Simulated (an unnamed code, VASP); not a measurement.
# YMg35 in two plane-wave programs

Wanted: the spread between two codes on one cell, functional and k mesh. The structure shown is the end of the VASP relaxation below.

Method: plane waves, with VASP 6.6.1 beside it; single point at PBEsol, in the unnamed code.

## Step 1: Starting point

The cell holds 36 atoms: 1 Y and 35 Mg. Cell: a = 9.551 Å, b = 9.551 Å, c = 10.221 Å, α = 90.0°, β = 90.0°, γ = 120.0°. It derives from Mg. Nearest the centre at fractional (0.000, 0.000, 0.000): Y1 at 0.00 Å, Mg20 at 3.20 Å, Mg19 at 3.20 Å, Mg36 at 3.20 Å, Mg35 at 3.20 Å, Mg24 at 3.20 Å, Mg23 at 3.20 Å, Mg3 at 3.22 Å.

## Step 2: VASP: relaxation, PBEsol

This run makes the geometry at which the two programs are then compared.

Lines of VASP's logs that name or quote its potential files are left out.

File INCAR:

```
SYSTEM = YMg35
PREC = Normal
ENCUT = 300
EDIFF = 1E-05
NELM = 120
ISMEAR = 1
SIGMA = 0.2
LREAL = Auto
ALGO = Fast
GGA = PS
NBANDS = 68
LASPH = .TRUE.
LORBIT = 11
LWAVE = .FALSE.
LCHARG = .TRUE.
KPAR = 4
IBRION = 2
NSW = 50
ISIF = 2
EDIFFG = -0.03
POTIM = 0.4
MAXMIX = 40
ISYM = 2
```

File POSCAR:

```
YMg35
1.0
    9.5507405364      0.0000000000      0.0000000000
   -4.7753702682      8.2711839294      0.0000000000
    0.0000000000      0.0000000000     10.2209444728
Y Mg
1 35
Direct
    0.0000000000      0.0000000000      0.0000000000
    0.0000000000      0.0000000000      0.5000000000
    0.0000000000      0.3333333300      0.0000000000
    0.0000000000      0.3333333300      0.5000000000
    0.0000000000      0.6666666700      0.0000000000
    0.0000000000      0.6666666700      0.5000000000
    0.3333333300      0.0000000000      0.0000000000
    0.3333333300      0.0000000000      0.5000000000
    0.3333333300      0.3333333300      0.0000000000
    0.3333333300      0.3333333300      0.5000000000
    0.3333333300      0.6666666700      0.0000000000
    0.3333333300      0.6666666700      0.5000000000
    0.6666666700      0.0000000000      0.0000000000
    0.6666666700      0.0000000000      0.5000000000
    0.6666666700      0.3333333300      0.0000000000
    0.6666666700      0.3333333300      0.5000000000
    0.6666666700      0.6666666700      0.0000000000
    0.6666666700      0.6666666700      0.5000000000
    0.1111111100      0.2222222200      0.2500000000
    0.1111111100      0.2222222200      0.7500000000
    0.1111111100      0.5555555600      0.2500000000
    0.1111111100      0.5555555600      0.7500000000
    0.1111111100      0.8888888900      0.2500000000
    0.1111111100      0.8888888900      0.7500000000
    0.4444444400      0.2222222200      0.2500000000
    0.4444444400      0.2222222200      0.7500000000
    0.4444444400      0.5555555600      0.2500000000
    0.4444444400      0.5555555600      0.7500000000
    0.4444444400      0.8888888900      0.2500000000
    0.4444444400      0.8888888900      0.7500000000
    0.7777777800      0.2222222200      0.2500000000
    0.7777777800      0.2222222200      0.7500000000
    0.7777777800      0.5555555600      0.2500000000
    0.7777777800      0.5555555600      0.7500000000
    0.7777777800      0.8888888900      0.2500000000
    0.7777777800      0.8888888900      0.7500000000
```

File KPOINTS:

```
Automatic mesh
0
Gamma
4 4 4
0 0 0
```

The projector-augmented-wave data sets are Y_sv and Mg (PBE family, release 64).

On the command line:

```
$ mpirun -np 4 vasp_std
```

Numbers of over 12 decimals in the logs are rounded to 6 here.

Output:

```text
[banner, memory and clock lines left out]
running    4 mpi-ranks, on    1 nodes
[...]
|                                                                             |
|               ----> ADVICE to this user running VASP <----                  |
|                                                                             |
|     You enforced a specific xc type in the INCAR file but a different       |
|     [... a line on the potential file left out ...]
|     I HOPE YOU KNOW WHAT YOU ARE DOING!                                     |
|                                                                             |

 LDA part: xc-table for (Slater+PW92), standard interpolation
 POSCAR, INCAR and KPOINTS ok, starting setup
[...]
entering main loop
       N       E                     dE             d eps       ncg     rms          rms(c)
DAV:   1     0.725578641099E+02    0.72558E+02   -0.18015E+04  1800   0.579E+02
DAV:   2    -0.586269270350E+02   -0.13118E+03   -0.12094E+03  1928   0.956E+01
DAV:   3    -0.675206841601E+02   -0.88938E+01   -0.85270E+01  2216   0.196E+01
DAV:   4    -0.680118166522E+02   -0.49113E+00   -0.48714E+00  2480   0.398E+00
[...]
RMM:  14    -0.671468833011E+02    0.16276E-03   -0.21767E-04  1849   0.410E-02    0.252E-01
RMM:  15    -0.671467929585E+02    0.90343E-04   -0.19402E-04  1764   0.428E-02    0.736E-02
RMM:  16    -0.671467864294E+02    0.65291E-05   -0.68384E-05  1622   0.192E-02
   1 F= -.67146786E+02 E0= -.67149301E+02  d E =-.671468E+02
[... from here on, the cycles between the ionic steps are left out ...]
   2 F= -.67165722E+02 E0= -.67168410E+02  d E =-.189357E-01
   3 F= -.67203563E+02 E0= -.67206742E+02  d E =-.567768E-01
   4 F= -.67194106E+02 E0= -.67198137E+02  d E =-.473192E-01
   5 F= -.67213412E+02 E0= -.67216963E+02  d E =-.666257E-01
   6 F= -.67216473E+02 E0= -.67220095E+02  d E =-.306065E-02
   7 F= -.67219777E+02 E0= -.67223572E+02  d E =-.636465E-02
[...]
reached required accuracy - stopping structural energy minimisation
```

Hardware: 4 MPI ranks of Intel Xeon 6975P-C (Granite Rapids), shared host.

Parts of OUTCAR (step 2):

```text
  Total        3.3056760      3.3056760      2.4544118      0.0000000      0.0000000      0.0000000
  in kB        6.5595661      6.5595661      4.8703734      0.0000000      0.0000000      0.0000000
  external PRESSURE =       5.9965018 kB  Pullay stress =       0.0000000 kB

 POSITION                                       TOTAL-FORCE (eV/Angst)
 -----------------------------------------------------------------------------------
      0.00000      0.00000      0.00000        -0.000000      0.000000      0.000000
      0.00000      0.00000      5.11047        -0.000000      0.000000      0.000000
     -1.58349      2.80654      0.00000         0.002815      0.006594      0.000000
      7.94891      2.76246      5.11047        -0.002889     -0.016410      0.000000
     -3.13658      5.49658      0.00000         0.007118     -0.000859      0.000000
      6.36682      5.50273      5.11047        -0.015656      0.005703      0.000000
     -1.55310      8.23925      0.00000         0.004303     -0.005734      0.000000
      3.19328      0.00600      5.11047        -0.012767      0.010707      0.000000
      1.58349      2.80654      0.00000        -0.002815      0.006594      0.000000
      1.60183      2.76246      5.11047         0.002889     -0.016410      0.000000
     -0.00000      5.51412      0.00000        -0.000000      0.000000      0.000000
     -0.00000      5.51412      5.11047        -0.000000      0.000000      0.000000
      1.55310      8.23925      0.00000        -0.004303     -0.005734      0.000000
      6.35746      0.00600      5.11047         0.012767      0.010707      0.000000
[...]
-----------------------------------------------------------------------------------
    total drift:                                0.000022     -0.000012      0.000000

  FREE ENERGIE OF THE ION-ELECTRON SYSTEM (eV)
  ---------------------------------------------------
  free  energy   TOTEN  =       -67.2197768145 eV

  energy  without entropy=      -67.2311613557  energy(sigma->0) =      -67.22357166

 reached required accuracy - stopping structural energy minimisation

[... 2 further parts left out ...]
[key lines of the parts left out:]
E-fermi :   2.7312
```

The run keeps the 12 symmetry operations of its start, so it cannot find a distortion of lower symmetry.

## Step 3: unnamed code: single point, PBEsol

The unnamed code runs on its default PAW (the set named soft_2) files.

The same cell, functional, mesh and smearing now go to the unnamed code, which takes its cutoff from its data sets.

File input.yaml:

```yaml
crystal:
  lattice:
    - [9.55074054, 0.0, 0.0]
    - [-4.77537027, 8.27118393, 0.0]
    - [0.0, 0.0, 10.22094447]
  atoms:
    - { symbol: "Y", position: [0.0, 0.0, 0.0] }
    - { symbol: Mg, position: [0.0, 0.0, 0.5] }
    - { symbol: Mg, position: [0.00386037, 0.33931498, 0.0] }
    - { symbol: Mg, position: [0.99927515, 0.33398618, 0.5] }
    - { symbol: Mg, position: [0.00386037, 0.66454538, 0.0] }
    - { symbol: Mg, position: [0.99927515, 0.66528897, 0.5] }
    - { symbol: Mg, position: [0.33545462, 0.99613963, 0.0] }
    - { symbol: Mg, position: [0.33471103, 0.00072485, 0.5] }
    - { symbol: Mg, position: [0.33545462, 0.33931498, 0.0] }
    - { symbol: Mg, position: [0.33471103, 0.33398618, 0.5] }
    - { symbol: Mg, position: [0.33333333, 0.66666667, 0.0] }
    - { symbol: Mg, position: [0.33333333, 0.66666667, 0.5] }
    - { symbol: Mg, position: [0.66068502, 0.99613963, 0.0] }
    - { symbol: Mg, position: [0.66601382, 0.00072485, 0.5] }
    - { symbol: Mg, position: [0.66666667, 0.33333333, 0.0] }
    - { symbol: Mg, position: [0.66666667, 0.33333333, 0.5] }
    - { symbol: Mg, position: [0.66068502, 0.66454538, 0.0] }
    - { symbol: Mg, position: [0.66601382, 0.66528897, 0.5] }
    - { symbol: Mg, position: [0.11308574, 0.22617147, 0.25378134] }
    - { symbol: Mg, position: [0.11308574, 0.22617147, 0.74621866] }
    - { symbol: Mg, position: [0.11063921, 0.55531961, 0.25318767] }
    - { symbol: Mg, position: [0.11063921, 0.55531961, 0.74681233] }
    - { symbol: Mg, position: [0.11308574, 0.88691426, 0.25378134] }
    - { symbol: Mg, position: [0.11308574, 0.88691426, 0.74621866] }
    - { symbol: Mg, position: [0.44106258, 0.22053129, 0.24874103] }
    - { symbol: Mg, position: [0.44106258, 0.22053129, 0.75125897] }
    - { symbol: Mg, position: [0.44468039, 0.55531961, 0.25318767] }
    - { symbol: Mg, position: [0.44468039, 0.55531961, 0.74681233] }
    - { symbol: Mg, position: [0.44468039, 0.88936079, 0.25318767] }
    - { symbol: Mg, position: [0.44468039, 0.88936079, 0.74681233] }
    - { symbol: Mg, position: [0.77946871, 0.22053129, 0.24874103] }
    - { symbol: Mg, position: [0.77946871, 0.22053129, 0.75125897] }
    - { symbol: Mg, position: [0.77946871, 0.55893742, 0.24874103] }
    - { symbol: Mg, position: [0.77946871, 0.55893742, 0.75125897] }
    - { symbol: Mg, position: [0.77382853, 0.88691426, 0.25378134] }
    - { symbol: Mg, position: [0.77382853, 0.88691426, 0.74621866] }
hamiltonian:
  xc: pbesol
  pseudopotentials: { kind: paw }
kpoints:
  mp_grid: { grid: [4, 4, 4] }
scf:
  occupations: { method: methfessel_paxton, width: 0.2 }
  n_extra_bands: 13
output:
  forces: true
  eigenvalues: true
```

On the command line:

```
$ dft run input.yaml --threads 8 --pin off --max-ram 18432MiB --backend cpu --events-out ev --progress --plain --runs-dir out
```

Output:

```text
scf.n_extra_bands = 13 over 181 filled bands (N_el = 361.0): the run solves 194 bands
Engine: dft, aarch64-unknown-linux-gnu
Pseudopotentials: kind: paw
Pseudopotential: Y, paw, valence charge 11, recommended cutoff 420 eV (normal), Y.paw
Pseudopotential: Mg, paw, valence charge 10, recommended cutoff 420 eV (normal), Mg.paw
Functional definition: PBEsol
  exchange = pbesol_x
  correlation = pbesol_c
Crystal: 36 atoms, lattice volume = 807.413 Å³
Basis set: ecut = 420 eV, 15731 PW (Γ), exchange–correlation on 128×128×144 points (8 copies of the dense FFT grid, shifted against one another)
Bands: 194, of which v1, the nominal top of the filled ones, is band 181 counted from 1 (180 counted from 0)
Symmetry: 12 space group operations
Space group: P-6m2 (ITA 187), of the structure as read, at distance tolerance 9.3e-5 Å
k-points: 12 of 64 (time reversal used)
Non-local potential: Y, projectors of the file, l = 0: 3, l = 1: 2, l = 2: 2, l = 3: 1
Non-local potential: Mg, projectors of the file, l = 0: 3, l = 1: 2, l = 2: 1
PAW form: soft (Blöchl's): semilocal exchange-correlation on the pseudo side does not see the compensation charge
PAW frozen core: Y, regenerated for the run's functional, and the local potential with it (the file was generated under x = pbe(κ = 0.804, μ = 0.219515), c = pbe(β = 0.066725))
PAW frozen core: Mg, regenerated for the run's functional, and the local potential with it (the file was generated under x = pbe(κ = 0.804, μ = 0.219515), c = pbe(β = 0.066725))
PAW one-centre angular grid: Y, 590 points (default); XC on 64 Gauss nodes
PAW one-centre angular grid: Mg, 110 points (default); XC on 64 Gauss nodes
Initial density: superposition of atomic densities (neutral atoms: chi_scale 0, normalization atom), corrected by the library's trained network
Initial wavefunctions: pseudopotential atomic-orbital guess
Functional: x = pbesol(κ = 0.804, μ = 0.123457), c = pbesol(β = 0.046)
SCF iter   1: F=—  HF=-70716.977278 eV  |F-HF|=—  |Δ(HF+E_count)|=         —  Δρ=2.44e-3  dr2=1.24e-1  ethr=1.77e-3  ⟨swp⟩=5.2  Hψ=8074  notcnv=0
preconditioner: auto → Kerker (q_TF=auto, 2.386 Å⁻¹)  [metal: Δε(μ)=0.027 eV  Ē_g=3.519 eV  σ=0.200 eV  W_gap=0.11  n_scr=198 (ndim 8)  ℏωp=11.2 eV  f_vac=0.000  D(μ)=15.30/eV (n_scr^D=84)]
SCF iter   2: F=—  HF=-70716.953701 eV  |F-HF|=—  |Δ(HF+E_count)|=   2.36e-2  S|Δr|=    0.00e0  Δρ=1.11e-3  dr2=3.47e-2  ethr=3.45e-5  ⟨swp⟩=1.9  Hψ=2967  notcnv=0
SCF iter   3: F=—  HF=-70716.948433 eV  |F-HF|=—  |Δ(HF+E_count)|=   5.27e-3  S|Δr|=    0.00e0  Δρ=3.55e-4  dr2=4.13e-3  ethr=9.60e-6  ⟨swp⟩=2.0  Hψ=2599  notcnv=0
SCF iter   4: F=—  HF=-70716.947605 eV  |F-HF|=—  |Δ(HF+E_count)|=   8.28e-4  S|Δr|=    0.00e0  Δρ=5.68e-5  dr2=4.49e-5  ethr=1.14e-6  ⟨swp⟩=2.0  Hψ=2816  notcnv=0
SCF iter   5: F=—  HF=-70716.947779 eV  |F-HF|=—  |Δ(HF+E_count)|=   1.74e-4  S|Δr|=    0.00e0  Δρ=1.16e-5  dr2=1.96e-6  ethr=1.24e-8  ⟨swp⟩=2.0  Hψ=2851  notcnv=0
SCF iter   6: F=—  HF=-70716.947779 eV  |F-HF|=—  |Δ(HF+E_count)|=   2.51e-7  S|Δr|=    0.00e0  Δρ=2.99e-6  dr2=1.27e-7  ethr=5.43e-10  ⟨swp⟩=2.1  Hψ=3501  notcnv=0
SCF iter   7: F=-70716.947779 eV  HF=-70716.947779 eV  |F-HF|=1.20e-8  |Δ(HF+E_count)|=   2.53e-8  S|Δr|=    0.00e0  Δρ=9.51e-7  dr2=1.09e-8  ethr=2.77e-11  ⟨swp⟩=6.8  Hψ=9274  notcnv=0
SCF 1 converged in 7 iterations: F = -70716.947779 eV  dr2 = 1.09e-8
  greatest PAW one-centre occupation: 1.000 electrons in one spin orbital (limit 2), on the Mg atom at site 18 (counted from 0), in its partial waves of l = 0
SCF converged after 7 iterations
Stability not checked: this state was not tested for a lower state beside it, because cold or Methfessel-Paxton smearing, or corrected tetrahedra, fill the levels in a way that the test cannot read (fill_not_monotonic; see scf.lower_state_search)
Free energy (F): -70716.947779 eV
Harris-Foulkes:  -70716.947779 eV  (|F-HF|=1.20e-8)
Internal energy: -70716.958886 eV  (E = F + TS)
E sigma→0 (E₀):  -70716.950556 eV
Entropy (-TS):   0.011107 eV (0.309 meV/atom)
Fermi energy:    5.986771 eV
--- Per-component energies (eV) ---
  E_band       = -12459.532090
  E_kinetic    = 2933.963506
  E_local      = -56875.457150  (includes V_loc(G=0)·N_el)
  E_nonlocal   = 3424.830881
  E_hartree    = 20264.380358
  E_xc         = -1160.547187
  E_vxc        = -1480.321393  (∫ρ·V_xc dr)
  E_paw        = -12616.096203  (= ΣΔE_a)
  E_vpaw       = -991.308518  (= ΣTr[D̂ρ^β])
  E_aug_tail   = -0.000075  (compensation charges beyond the density's cutoff)
  E_ewald      = -26690.241969
  E_core_change = 2.208952  (= ΣΔE_core)
  E_smearing   = 0.011107  (= −TS)
  E_closure    = -0.000000  (closes the sum)
  Σ components = -70716.947779   (vs F -70716.947779, Δ=0.00e0)
--- Forces (eV/Å), atoms counted from 1 ---
  atom   1  Y      0.00000000     0.00000000     0.00000000
  atom   2  Mg     0.00000000    -0.00000000     0.00000000
  atom   3  Mg     0.00355759     0.00559426     0.00000000
  atom   4  Mg    -0.00184976    -0.01667227     0.00000000
  atom   5  Mg     0.00662356     0.00028383     0.00000000
  atom   6  Mg    -0.01536349     0.00673420     0.00000000
  atom   7  Mg     0.00306597    -0.00587809     0.00000000
  atom   8  Mg    -0.01351373     0.00993808     0.00000000
  atom   9  Mg    -0.00355759     0.00559426     0.00000000
  atom  10  Mg     0.00184976    -0.01667227     0.00000000
  atom  11  Mg     0.00000000     0.00000000     0.00000000
  atom  12  Mg     0.00000000    -0.00000000     0.00000000
  atom  13  Mg    -0.00306597    -0.00587809     0.00000000
  atom  14  Mg     0.01351373     0.00993808     0.00000000
  atom  15  Mg     0.00000000    -0.00000000     0.00000000
  atom  16  Mg     0.00000000    -0.00000000     0.00000000
  atom  17  Mg    -0.00662356     0.00028383     0.00000000
  atom  18  Mg     0.01536349     0.00673420     0.00000000
  atom  19  Mg    -0.00000000    -0.00907544     0.00017961
  atom  20  Mg    -0.00000000    -0.00907544    -0.00017961
  atom  21  Mg    -0.00059666    -0.00034448    -0.00199509
  atom  22  Mg    -0.00059666    -0.00034448     0.00199509
  atom  23  Mg    -0.00785956     0.00453772     0.00017961
  atom  24  Mg    -0.00785956     0.00453772    -0.00017961
[...]
atom  29  Mg    -0.00000000     0.00068897    -0.00199509
  atom  30  Mg    -0.00000000     0.00068897     0.00199509
  atom  31  Mg    -0.00090117     0.00052029    -0.01416853
  atom  32  Mg    -0.00090117     0.00052029     0.01416853
  atom  33  Mg     0.00000000    -0.00104058    -0.01416853
  atom  34  Mg     0.00000000    -0.00104058     0.01416853
  atom  35  Mg     0.00785956     0.00453772     0.00017961
  atom  36  Mg     0.00785956     0.00453772    -0.00017961
  max |Σ_I F_I| component: 2.60e-17 eV/Å
--- Band table (eV; the first three rows and the last of 12) ---
  k-point 0: bands = [... 177 lower, 6.1578, 6.1827, 6.2524, 6.3506, 6.3506, 6.3838, 6.5196, 6.5196, ... 9 higher]
  k-point 1: bands = [... 177 lower, 5.6589, 5.8506, 5.8506, 5.9621, 6.0991, 6.1228, 6.1228, 6.2178, ... 9 higher]
  k-point 2: bands = [... 177 lower, 5.6620, 5.6662, 5.6662, 5.7679, 5.7909, 5.9597, 5.9597, 6.8948, ... 9 higher]
  k-point 11: bands = [... 177 lower, 5.1425, 5.5271, 5.7114, 6.1494, 6.1981, 6.2484, 6.3830, 6.8028, ... 9 higher]
```

It took 35 s on 8 threads of Arm Neoverse N1, shared host; peak memory 5.6 GiB; 4.6 min of CPU time.

## Step 4: Side by side

Known differences besides the PAW data sets themselves: the data sets hold 361 valence electrons in the unnamed code (default PAW (the set named soft_2) files) and 81 in VASP; the cutoff is 420 eV in the unnamed code and 300 eV in VASP (PREC = Normal, projectors in real space); the unnamed code makes its cores anew for this functional, VASP keeps those of its PBE data sets. Total energies have different zeros and are not compared.

## Step 5: Results

| Item | Value |
| --- | --- |
| r.m.s. force difference (single point, PBEsol) | 0.55 meV/Å |

The r.m.s. force difference is 0.55 meV/Å (single point, PBEsol), within the 12 meV/Å picked in this series as the mark of a large difference. How closely two codes agree says nothing of how well the functional describes the real material.

[Lines on the potential files, build, host, timing and source positions are cut from VASP's logs without a mark.]

[Logs are printed without paths, hosts, clocks, repeated set-up lines and the standing remarks that a program may print on its own settings, such as how far it seeks lower states.]

[Hosts, paths, dates, database ids (printed as entryN), source tags and the programs' standing remarks are cut or masked in the printed files.]
